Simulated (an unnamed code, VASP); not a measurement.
# Cross-check of Ta16Sn between VASP and the unnamed code

Aim: how closely do two programs agree when they are given the same cell, functional and k mesh? The cell is taken from a series of runs on this material, whose earlier steps may have relaxed, scaled, displaced or heated it; both programs get it as it stands.

Program: the unnamed code. Level of theory: plane waves, with VASP 6.6.1 beside it; PBE. Results are calculated unless marked as measured.

### 1. Starting point

The cell holds 17 atoms: 1 Sn and 16 Ta. Its edges and angles: a = 6.620 Å, b = 5.733 Å, c = 23.622 Å, α = 90.0°, β = 90.0°, γ = 54.7°. It derives from Ta. As first built, before any earlier steps moved the atoms or strained the cell (in the runner's words): kind adsorbate; added Sn; site longbridge; coverage_ml 0.25; cell 2x2; faces one. Vacuum lies along c.

Coordinates:

```
Sn Ta
1.0
     6.62000    0.00000    0.00000
     3.31000    4.68105    0.00000
     0.00000    0.00000   23.62157
Sn Ta
1 16
Direct
  0.24998 0.00000 0.70823
  0.98646 0.00000 0.61114
  0.51352 0.00000 0.61114
  0.01144 0.47710 0.61367
  0.48854 0.52290 0.61367
  0.75000 0.49999 0.51580
  0.24999 0.50001 0.51580
  0.74999 0.00000 0.51438
  0.25000 0.00000 0.51647
  0.00000 0.00000 0.41659
  0.50000 0.00000 0.41659
  0.00000 0.50000 0.41659
  0.50000 0.50000 0.41659
  0.75000 0.50000 0.31751
  0.25000 0.50000 0.31751
  0.75000 0.00000 0.31751
  0.25000 0.00000 0.31751
```

### 2. VASP: single point, PBE

A single point takes one fixed geometry, so differences don't come from the geometry; what else differs is listed under the comparison.

Lines of VASP's logs that name or quote its potential files are left out.

Input file INCAR:

```
SYSTEM = Ta16Sn
PREC = Accurate
ENCUT = 400
EDIFF = 1E-06
NELM = 120
ISMEAR = -1
SIGMA = 0.05
LREAL = .FALSE.
ALGO = Normal
GGA = PE
NBANDS = 117
LASPH = .TRUE.
LORBIT = 11
LWAVE = .FALSE.
LCHARG = .FALSE.
ISIF = 2
LDIPOL = .TRUE.
IDIPOL = 3
DIPOL = 0.5 0.5 0.478
LVHAR = .TRUE.
GGA_COMPAT = .FALSE.
NELMDL = -8
```

Input file POSCAR:

```
Ta16Sn
1.0
    6.6200000000      0.0000000000      0.0000000000
    3.3100000000      4.6810468915      0.0000000000
    0.0000000000      0.0000000000     23.6215703372
Sn Ta
1 16
Direct
    0.2499759716      0.0000000000      0.7082331066
    0.9864573723      0.0000000000      0.6111410790
    0.5135207078      0.0000000000      0.6111438290
    0.0114422328      0.4770975264      0.6136710726
    0.4885397592      0.5229024736      0.6136710726
    0.7499977050      0.4999908457      0.5158030869
    0.2499885506      0.5000091543      0.5158030869
    0.7499895007      0.0000000000      0.5143816154
    0.2499980128      0.0000000000      0.5164714301
    0.0000000000      0.0000000000      0.4165905700
    0.5000000000      0.0000000000      0.4165905700
    0.0000000000      0.5000000000      0.4165905700
    0.5000000000      0.5000000000      0.4165905700
    0.7500000000      0.5000000000      0.3175064100
    0.2500000000      0.5000000000      0.3175064100
    0.7500000000      0.0000000000      0.3175064100
    0.2500000000      0.0000000000      0.3175064100
```

Input file KPOINTS:

```
Automatic mesh
0
Gamma
8 8 1
0 0 0
```

The projector-augmented-wave data sets are Sn_d and Ta_pv (PBE family, release 64).

Run with:

```bash
$ export OMP_NUM_THREADS=3
$ mpirun -np 1 vasp_std
```

Numbers of over 12 decimals in the logs are rounded to 6 here.

The log of the run:

```text
[banner, memory and clock lines left out]
running    1 mpi-ranks, on    1 nodes
 distrk:  each k-point on    1 cores,    1 groups
 distr:  one band on    1 cores,    1 groups
 Offloading initialized ...    1 GPUs detected
 POSCAR found type information on POSCAR SnTa
 POSCAR found :  2 types and      17 ions
|                                                                             |
|               ----> ADVICE to this user running VASP <----                  |
|                                                                             |
|     You have a (more or less) 'large supercell' and for larger cells it     |
|     might be more efficient to use real-space projection operators.         |
|     Therefore, try LREAL= Auto in the INCAR file.                           |
|     Mind: For very accurate calculation, you might also keep the            |
|     reciprocal projection scheme (i.e. LREAL=.FALSE.).                      |
|                                                                             |

 LDA part: xc-table for (Slater+PW92), standard interpolation
 POSCAR, INCAR and KPOINTS ok, starting setup
 FFT: planning ... GRIDC
 FFT: planning ... GRID_SOFT
 FFT: planning ... GRID
 WAVECAR not read
 entering main loop
       N       E                     dE             d eps       ncg     rms          rms(c)
DAV:   1     0.164541149795E+04    0.16454E+04   -0.94210E+04  6154   0.126E+03
DAV:   2    -0.883793308306E+02   -0.17338E+04   -0.16882E+04  5443   0.395E+02
DAV:   3    -0.191740023303E+03   -0.10336E+03   -0.96599E+02  6039   0.913E+01
DAV:   4    -0.198671753923E+03   -0.69317E+01   -0.67146E+01  6516   0.201E+01
DAV:   5    -0.199006887747E+03   -0.33513E+00   -0.33113E+00  6932   0.385E+00
DAV:   6    -0.199021600585E+03   -0.14713E-01   -0.14607E-01  6796   0.730E-01
DAV:   7    -0.199022649288E+03   -0.10487E-02   -0.10446E-02  7852   0.167E-01
DAV:   8    -0.199022714751E+03   -0.65464E-04   -0.65287E-04  5852   0.313E-02    0.515E+01
DAV:   9    -0.220379298238E+03   -0.21357E+02   -0.14829E+02  6666   0.457E+01    0.310E+01
DAV:  10    -0.361584869782E+03   -0.14121E+03   -0.14493E+03  7299   0.560E+01    0.426E+01
DAV:  11    -0.218683210601E+03    0.14290E+03   -0.75374E+02  7082   0.486E+01    0.324E+01
DAV:  12    -0.186198509091E+03    0.32485E+02   -0.22058E+02  6828   0.258E+01    0.114E+01
DAV:  13    -0.184803003086E+03    0.13955E+01   -0.44048E+01  6844   0.136E+01    0.462E+00
DAV:  14    -0.184918407875E+03   -0.11540E+00   -0.43156E+00  6524   0.543E+00    0.396E+00
[...]
DAV:  30    -0.184561224569E+03   -0.50174E-04   -0.68611E-06  4420   0.706E-03    0.486E-03
DAV:  31    -0.184561269446E+03   -0.44877E-04   -0.29135E-06  4140   0.518E-03    0.473E-03
DAV:  32    -0.184561315037E+03   -0.45591E-04   -0.20724E-06  3788   0.439E-03    0.264E-03
DAV:  33    -0.184561355097E+03   -0.40060E-04   -0.13318E-06  3844   0.229E-03    0.121E-03
DAV:  34    -0.184561372350E+03   -0.17253E-04   -0.51882E-07  3492   0.162E-03    0.113E-03
DAV:  35    -0.184561379541E+03   -0.71912E-05   -0.32987E-07  3332   0.112E-03    0.930E-04
DAV:  36    -0.184561380960E+03   -0.14194E-05   -0.10329E-07  3084   0.105E-03    0.763E-04
DAV:  37    -0.184561381421E+03   -0.46038E-06   -0.71132E-08  2892   0.789E-04
   1 F= -.18456138E+03 E0= -.18446161E+03  d E =-.199548E+00
```

Parts of OUTCAR (step 2):

```text
ion  position               nearest neighbor table
   1  0.250  0.000  0.708-   2 2.88   3 2.88   4 3.16   5 3.16
   2  0.986  0.000  0.611-   8 2.77   4 2.83   5 2.83   9 2.84   1 2.88   5 2.91   4 2.91   3 3.13
                             7 3.25   6 3.25   3 3.49
   3  0.514  0.000  0.611-   8 2.77   5 2.83   4 2.83   9 2.84   1 2.88   4 2.91   5 2.91   2 3.13
                             6 3.25   7 3.25   2 3.49
   4  0.011  0.477  0.614-   3 2.83   2 2.83   6 2.85   7 2.85   2 2.91   3 2.91   1 3.16   9 3.20
                             5 3.32   5 3.32   8 3.39
   5  0.489  0.523  0.614-   3 2.83   2 2.83   7 2.85   6 2.85   2 2.91   3 2.91   1 3.16   9 3.20
                             4 3.32   4 3.32   8 3.39
   6  0.750  0.500  0.516-   4 2.85   5 2.85   9 2.87   9 2.87   8 2.87   8 2.87  13 2.87  12 2.87
                             2 3.25   3 3.25   7 3.31   7 3.31  10 3.31  11 3.31
   7  0.250  0.500  0.516-   5 2.85   4 2.85   9 2.87   9 2.87   8 2.87   8 2.87  12 2.87  13 2.87
                             2 3.25   3 3.25   6 3.31   6 3.31  10 3.31  11 3.31
   8  0.750  0.000  0.514-   2 2.77   3 2.77  11 2.84  10 2.84   7 2.87   6 2.87   6 2.87   7 2.87
                            12 3.29  13 3.29   9 3.31   9 3.31   4 3.39   5 3.39
   9  0.250  0.000  0.516-   3 2.84   2 2.84   6 2.87   7 2.87   7 2.87   6 2.87  10 2.88  11 2.88
                             5 3.20   4 3.20   8 3.31   8 3.31  12 3.32  13 3.32
  10  0.000  0.000  0.417-   8 2.84  12 2.87  12 2.87  13 2.87  13 2.87  17 2.87  16 2.87   9 2.88
                            11 3.31  11 3.31  14 3.31  15 3.31   6 3.31   7 3.31
  11  0.500  0.000  0.417-   8 2.84  13 2.87  12 2.87  13 2.87  12 2.87  17 2.87  16 2.87   9 2.88
                            10 3.31  10 3.31  15 3.31  14 3.31   6 3.31   7 3.31
  12  0.000  0.500  0.417-  10 2.87  10 2.87  11 2.87  11 2.87  15 2.87  14 2.87   7 2.87   6 2.87
                             8 3.29  13 3.31  13 3.31  16 3.31  17 3.31   9 3.32
  13  0.500  0.500  0.417-  11 2.87  10 2.87  11 2.87  10 2.87  15 2.87  14 2.87   6 2.87   7 2.87
                             8 3.29  12 3.31  12 3.31  17 3.31  16 3.31   9 3.32
  14  0.750  0.500  0.318-  16 2.87  16 2.87  17 2.87  17 2.87  12 2.87  13 2.87  15 3.31  15 3.31
                            11 3.31  10 3.31
  15  0.250  0.500  0.318-  17 2.87  16 2.87  17 2.87  16 2.87  12 2.87  13 2.87  14 3.31  14 3.31
                            10 3.31  11 3.31
  16  0.750  0.000  0.318-  14 2.87  14 2.87  15 2.87  15 2.87  10 2.87  11 2.87  17 3.31  17 3.31
                            13 3.31  12 3.31
  17  0.250  0.000  0.318-  15 2.87  14 2.87  15 2.87  14 2.87  10 2.87  11 2.87  16 3.31  16 3.31
                            12 3.31  13 3.31

  LATTYP: Found a base centered orthorhombic cell.
 ALAT       =     6.6200000000
 B/A-ratio  =     1.4142135624
 C/A-ratio  =     3.5682130419

 Subroutine GETGRP returns: Found  2 space group operations
 (whereof  2 operations were pure point group operations)

The static configuration has the point symmetry C_1h.

 Found     21 irreducible k-points:

   k-points           NKPTS =     21   k-points in BZ     NKDIM =     21   number of bands    NBANDS=    117

   dimension x,y,z NGX =    48 NGY =   40 NGZ =  160
   dimension x,y,z NGXF=    96 NGYF=   80 NGZF=  320

   ENCUT  =  400.0 eV  29.40 Ry    5.42 a.u.  10.80  9.35 38.52*2*pi/ulx,y,z

   NELECT =     190.0000    total number of electrons

 k-points in reciprocal lattice and weights: Automatic mesh
   0.00000000  0.00000000  0.00000000       0.016
   0.12500000  0.00000000  0.00000000       0.063
   0.25000000  0.00000000  0.00000000       0.063
   0.37500000  0.00000000  0.00000000       0.063
   0.50000000  0.00000000  0.00000000       0.031
   0.00000000  0.12500000  0.00000000       0.031
   0.25000000  0.12500000  0.00000000       0.031
   0.37500000  0.12500000  0.00000000       0.063
   0.50000000  0.12500000  0.00000000       0.063
[...]
-0.12500000  0.37500000  0.00000000       0.063
   0.00000000  0.50000000  0.00000000       0.016

 dipolmoment           0.000000      0.000000     -0.017026 electrons x Angstroem

 average (electrostatic) potential at core
       1-106.4480       2 -42.3277       3 -42.3277       4 -42.5864       5 -42.5864
       6 -42.1041       7 -42.1041       8 -41.9609       9 -42.1241      10 -42.1249
      11 -42.1249      12 -42.1151      13 -42.1151      14 -42.5297      15 -42.5297
      16 -42.5333      17 -42.5361

 E-fermi :  -0.0997

 k-point     1 :       0.0000    0.0000    0.0000
  band No.  band energies     occupation
    ...
     87      -0.4282      1.99720
     88      -0.4000      1.99508
     89      -0.3370      1.98278
     90      -0.2564      1.91668
     91      -0.0577      0.60370
     92       0.0230      0.15835
     93       0.2787      0.00103
     94       0.3063      0.00060
     95       0.3262      0.00040
     96       0.4813      0.00002
    ...

 k-point     2 :       0.1250    0.0000    0.0000
  band No.  band energies     occupation
    ...
     88      -0.4177      1.99655
     89      -0.3906      1.99408
     90      -0.2263      1.85296
     91      -0.1963      1.74737
     92      -0.0727      0.73709
     93       0.1392      0.01670
     94       0.1856      0.00664
     95       0.2897      0.00083
     96       0.3291      0.00038
     97       0.4649      0.00002
    ...

 k-point     3 :       0.2500    0.0000    0.0000
  band No.  band energies     occupation
    ...
     91      -0.3748      1.99189
     92      -0.2923      1.95846
     93      -0.1943      1.73803
     94      -0.0688      0.70114
     95      -0.0576      0.60304
     96       0.0530      0.09012
     97       0.1365      0.01762
     98       0.3170      0.00048
     99       0.3453      0.00027
    100       0.4304      0.00005
    ...

  Total       -8.8486668    -10.6228977     -3.8571994      0.0000000      0.0000000      0.0014983
  in kB      -19.3677279    -23.2511178     -8.4425362      0.0000000      0.0000000      0.0032795
  external PRESSURE =     -17.0204606 kB  Pullay stress =       0.0000000 kB

  energy-cutoff  :      400.00
  volume of cell :      732.00
      direct lattice vectors                 reciprocal lattice vectors
     6.620000000  0.000000000  0.000000000     0.151057402 -0.106813713  0.000000000
     3.310000000  4.681046892  0.000000000     0.000000000  0.213627426  0.000000000
     0.000000000  0.000000000 23.621570337     0.000000000  0.000000000  0.042334188

 POSITION                                       TOTAL-FORCE (eV/Angst)
 -----------------------------------------------------------------------------------
      1.65484      0.00000     16.72958         0.000118      0.000000      0.005750
      6.53035      0.00000     14.43611        -0.004546      0.000000      0.030181
      3.39951      0.00000     14.43618         0.004651      0.000000      0.030085
      1.65494      2.23332     14.49587        -0.000045      0.016428      0.021584
      4.96494      2.44773     14.49587        -0.000045     -0.016428      0.021584
      6.61995      2.34048     12.18408         0.000126      0.000454      0.014156
      3.30995      2.34057     12.18408         0.000126     -0.000454      0.014156
      4.96493      0.00000     12.15050         0.000110      0.000000     -0.016843
      1.65499      0.00000     12.19987        -0.000014      0.000000     -0.009454
      0.00000      0.00000      9.84052         0.007548      0.000000     -0.491122
      3.31000      0.00000      9.84052        -0.007825      0.000000     -0.491283
      1.65500      2.34052      9.84052        -0.000138     -0.027138     -0.457667
      4.96500      2.34052      9.84052        -0.000138      0.027138     -0.457667
      6.62000      2.34052      7.50000         0.000018     -0.000020      0.476303
      3.31000      2.34052      7.50000         0.000018      0.000020      0.476303
      4.96500      0.00000      7.50000         0.000008      0.000000      0.422979
      1.65500      0.00000      7.50000         0.000029      0.000000      0.410954
 -----------------------------------------------------------------------------------
    total drift:                                0.000002      0.000000     -0.000219

  FREE ENERGIE OF THE ION-ELECTRON SYSTEM (eV)
  ---------------------------------------------------
  free  energy   TOTEN  =      -184.5613814208 eV

  energy  without entropy=     -184.3618330751  energy(sigma->0) =     -184.46160725

 vacuum level on the upper side and lower side of the slab         4.601         4.701

 total charge
# of ion       s       p       d       tot
------------------------------------------
    1        1.256   1.015   9.958  12.229
    2        0.378   6.126   2.402   8.906
    3        0.378   6.126   2.402   8.906
    4        0.373   6.107   2.353   8.833
    5        0.373   6.107   2.353   8.833
    6        0.369   6.180   2.370   8.919
    7        0.369   6.180   2.370   8.919
    8        0.376   6.168   2.432   8.976
    9        0.370   6.183   2.364   8.917
   10        0.369   6.176   2.361   8.905
   11        0.369   6.176   2.361   8.905
   12        0.368   6.177   2.358   8.903
   13        0.368   6.177   2.358   8.903
   14        0.375   6.088   2.359   8.823
   15        0.375   6.088   2.359   8.823
   16        0.375   6.089   2.360   8.823
   17        0.374   6.088   2.361   8.824
--------------------------------------------------
tot          7.214  99.251  47.883 154.349

[... 3 further parts left out ...]
```

[end of part 1 of 2]

[Lines on the potential files, build, host, timing and source positions are cut from VASP's logs without a mark.]

[Logs are printed without paths, hosts, clocks, repeated set-up lines and the standing remarks that a program may print on its own settings, such as how far it seeks lower states.]

[Hosts, paths, dates, database ids (printed as entryN), source tags and the programs' standing remarks are cut or masked in the printed files.]

[VASP runs that did not converge can be left out without a line of their own.]
